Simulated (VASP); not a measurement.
Calculation: PBEsol GGA, VASP's PBE PAW potentials (set 64) (plane waves; VASP).

The input files of a VASP run:

### POSCAR
```
SnS2
1
    1.8267818885    -3.1640793221    -0.0000000000
    1.8267818885     3.1640793221     0.0000000000
    0.0000000000    -0.0000000000     6.0174658960
Sn S
1 2
Direct
  0.0000000000   0.0000000000   0.0000000000
  0.3333330000   0.6666670000   0.2781899590
  0.6666670000   0.3333330000   0.7550466232
```

File KPOINTS:
```
kpoints
0
G
6 6 4
```

**INCAR**
```
SYSTEM = SnS2
PREC = Accurate
ENCUT = 480
EDIFF = 1E-7
NELM = 100
ALGO = Normal
LREAL = .FALSE.
LASPH = .TRUE.
ISMEAR = 0
SIGMA = 0.05
GGA = PS
LMAXMIX = 4
LWAVE = .FALSE.
LCHARG = .FALSE.
ISIF = 2
```

POTCAR, in this order: Sn_d S (PBE.64 set). Program: vasp_std.

Output of the run:

OSZICAR:
```
       N       E                     dE             d eps       ncg     rms          rms(c)
DAV:   1     0.192076206973E+03    0.19208E+03   -0.12100E+04   816   0.169E+03
DAV:   2     0.478814515080E+01   -0.18729E+03   -0.18350E+03   921   0.386E+02
DAV:   3    -0.140121337947E+02   -0.18800E+02   -0.18513E+02  1081   0.117E+02
DAV:   4    -0.145128073181E+02   -0.50067E+00   -0.50017E+00  1041   0.211E+01
DAV:   5    -0.145276946684E+02   -0.14887E-01   -0.14885E-01  1240   0.339E+00    0.792E+00
DAV:   6    -0.141118643170E+02    0.41583E+00   -0.11488E+00  1217   0.121E+01    0.551E+00
DAV:   7    -0.140831309605E+02    0.28733E-01   -0.23142E-01  1057   0.347E+00    0.173E+00
DAV:   8    -0.140810294036E+02    0.21016E-02   -0.20410E-02  1039   0.130E+00    0.558E-01
DAV:   9    -0.140808593433E+02    0.17006E-03   -0.22585E-03  1049   0.362E-01    0.132E-01
DAV:  10    -0.140808586256E+02    0.71776E-06   -0.40039E-04  1075   0.134E-01    0.558E-02
DAV:  11    -0.140808736864E+02   -0.15061E-04   -0.47898E-05   979   0.494E-02    0.161E-02
DAV:  12    -0.140808768056E+02   -0.31193E-05   -0.67672E-06  1160   0.182E-02    0.124E-02
DAV:  13    -0.140808776475E+02   -0.84182E-06   -0.13834E-06   868   0.849E-03    0.526E-03
DAV:  14    -0.140808777430E+02   -0.95575E-07   -0.19803E-07   910   0.356E-03
   1 F= -.14080878E+02 E0= -.14080878E+02  d E =-.327244E-16
```

File OUTCAR:
```
------------------------ aborting loop because EDIFF is reached ----------------------------------------
  FORCE on cell =-STRESS in cart. coord.  units (eV):
  Direction    XX          YY          ZZ          XY          YZ          ZX
  --------------------------------------------------------------------------------------
  Total       -0.8934215     -0.8934216     -3.0902746      0.0000000      0.0000000     -0.0000000
  in kB      -20.5773424    -20.5773460    -71.1754068      0.0000000      0.0000000     -0.0000000
  external PRESSURE =     -37.4433651 kB  Pullay stress =       0.0000000 kB
  volume of cell :       69.56
      direct lattice vectors                 reciprocal lattice vectors
     1.826781889 -3.164079322  0.000000000     0.273705363 -0.158023851  0.000000000
     1.826781889  3.164079322  0.000000000     0.273705363  0.158023851  0.000000000
     0.000000000  0.000000000  6.017465896     0.000000000  0.000000000  0.166182911
 POSITION                                       TOTAL-FORCE (eV/Angst)
 -----------------------------------------------------------------------------------
      0.00000      0.00000      0.00000        -0.000000      0.000000      1.532229
      1.82678      1.05470      1.67400         0.000000     -0.000000     -1.730676
      1.82678     -1.05470      4.54347         0.000000      0.000000      0.198447
 -----------------------------------------------------------------------------------
    total drift:                               -0.000000     -0.000040      0.000109
  FREE ENERGIE OF THE ION-ELECTRON SYSTEM (eV)
  ---------------------------------------------------
  free  energy   TOTEN  =       -14.0808777430 eV

  energy  without entropy=      -14.0808777430  energy(sigma->0) =      -14.08087774
```
(Selected blocks of OUTCAR.)

Without a dispersion term in the relaxation, distances and binding between the weakly bound layers, chains or molecules are unreliable, and so is what depends on them.

The compound is SnS2 in the 1T layered structure. This cell was strained or had an atom moved on purpose.
